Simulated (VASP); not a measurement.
A VASP calculation is set up with these files.

POSCAR:
```
Cr
1
    2.9376000000     0.0000000000     0.0000000000
    0.0000000000     2.9376000000     0.0000000000
    0.0000000000     0.0000000000     2.9376000000
Cr
2
Direct
  0.0000000000   0.0000000000   0.0000000000
  0.5000000000   0.5000000000   0.5000000000
```

**KPOINTS**
```
Automatic mesh
0
Gamma
9 9 9
0 0 0
```

### INCAR
```
SYSTEM = Cr
PREC = Accurate
ENCUT = 400
EDIFF = 1E-6
NELM = 100
ALGO = Normal
LREAL = .FALSE.
LASPH = .TRUE.
ISMEAR = 1
SIGMA = 0.1
GGA = PE
LMAXMIX = 4
ISPIN = 2
MAGMOM = 1.5 -1.5
LORBIT = 10
LWAVE = .FALSE.
LCHARG = .FALSE.
ISIF = 2
NBANDS = 11
```

POTCAR, in this order: Cr_pv (PBE.64 set). Program: vasp_std.

The resulting files:

### standard output
```
 POSCAR found type information on POSCAR Cr
 POSCAR found :  1 types and       2 ions
 Reading from existing POTCAR
 Reading from existing POTCAR
 LDA part: xc-table for (Slater+PW92), standard interpolation

 -----------------------------------------------------------------------------
|                                                                             |
|     EEEEEEE  RRRRRR   RRRRRR   OOOOOOO  RRRRRR      ###     ###     ###     |
|     E        R     R  R     R  O     O  R     R     ###     ###     ###     |
|     E        R     R  R     R  O     O  R     R     ###     ###     ###     |
|     EEEEE    RRRRRR   RRRRRR   O     O  RRRRRR       #       #       #      |
|     E        R   R    R   R    O     O  R   R                               |
|     E        R    R   R    R   O     O  R    R      ###     ###     ###     |
|     EEEEEEE  R     R  R     R  OOOOOOO  R     R     ###     ###     ###     |
|                                                                             |
|     The number of bands is not sufficient to hold all electrons. I am       |
|     sorry, but this calculation does not make sense. If you want to         |
|     calculate only selected states, you need to set either EFERMI or        |
|     EREF. EREF specifies around which energy states are supposed to be      |
|     calculated.                                                             |
|     I found NBANDS = 11, NELECT = 24.                                       |
|                                                                             |
|       ---->  I REFUSE TO CONTINUE WITH THIS SICK JOB ... BYE!!! <----       |
|                                                                             |
 -----------------------------------------------------------------------------
```

Task: Read input and log: which fault does this run have?
A. NBANDS is too small to hold all electrons
B. MAGMOM holds more values than there are atoms
C. NSW = 0, so the ions never move
D. LEPSILON was set for a metal

Result: A, NBANDS is too small to hold all electrons. VASP stops with an error: The number of bands is not sufficient to hold all electrons. I am sorry, but this calculation does not make sense. If you want to calculate only selected states, you need to set either EFERMI or EREF. EREF specifies around which energy states are supposed to be calculated. I found NBANDS = 11, NELECT = 24. ----> I REFUSE TO CONTINUE WITH THIS SICK JOB ... BYE!!! <----

To mend it, remove NBANDS.

The mended run (PBE GGA, plane waves, VASP's PBE PAW potentials (set 64)) converges, and its OSZICAR ends with
```
   1 F= -.18988060E+02 E0= -.18987940E+02  d E =-.359033E-03  mag=     0.0000
```

The compound is Cr in the bcc, AFM order structure. The cell was not relaxed at this level.
